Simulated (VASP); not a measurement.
Method: PBE GGA, VASP's PBE PAW potentials (set 64) (plane waves; VASP).

VASP input:

**KPOINTS**
```
Automatic mesh
0
Gamma
14 14 14
0 0 0
```

### INCAR
```
ALGO = Normal
EDIFF = 1E-6
EDIFFG = -0.02
ENCUT = 620
GGA = PE
IBRION = 2
ISIF = 3
ISMEAR = 1
LASPH = .True.
LCHARG = .False.
LMAXMIX = 4
LREAL = .False.
LWAVE = .False.
NELM = 100
NSW = 40
PREC = Accurate
PSTRESS = 100
SIGMA = 0.1
SYSTEM = ZrN
```

**POSCAR**
```
ZrN
1
    0.0000000000     2.2832871665     2.2832871665
    2.2832871665     0.0000000000     2.2832871665
    2.2832871665     2.2832871665     0.0000000000
Zr N
1 1
Direct
  0.0000000000   0.0000000000   0.0000000000
  0.5000000000   0.5000000000   0.5000000000
```

POTCAR, in this order: Zr_sv N (PBE.64 set). Program: vasp_std.

Question: Estimate the energy per atom (σ→0), volume per atom, band gap (on the k-mesh).

Answer: 
```yaml
energy per atom (σ→0): -10.171 eV/atom
band gap (on the k-mesh): none (metal, semimetal or under 0.01 eV)
volume_per_atom: 11.69 Å³/atom
```

**OSZICAR**
```
...
DAV:   1    -0.204722609001E+02   -0.21261E+00   -0.48128E+00  2528   0.267E+01    0.504E+00
DAV:   2    -0.203627875867E+02    0.10947E+00   -0.30159E-01  2572   0.685E+00    0.161E+00
DAV:   3    -0.203374820744E+02    0.25306E-01   -0.15088E-01  3644   0.368E+00    0.675E-01
DAV:   4    -0.203395969320E+02   -0.21149E-02   -0.25980E-03  2984   0.667E-01    0.350E-01
DAV:   5    -0.203416063256E+02   -0.20094E-02   -0.19694E-03  3940   0.265E-01    0.145E-01
DAV:   6    -0.203421121429E+02   -0.50582E-03   -0.75492E-04  4048   0.186E-01    0.276E-02
DAV:   7    -0.203421114225E+02    0.72048E-06   -0.80848E-06  2816   0.383E-02
   3 F= -.18882339E+02 E0= -.18882011E+02  d E =-.679386E-02
```

The compound is ZrN in the rock salt structure. This run relaxes it under an external pressure of 10 GPa. Symmetry was kept, so distortions that lower it aren't found. The electron count is odd and the run is not spin-polarised, which forces a metal.
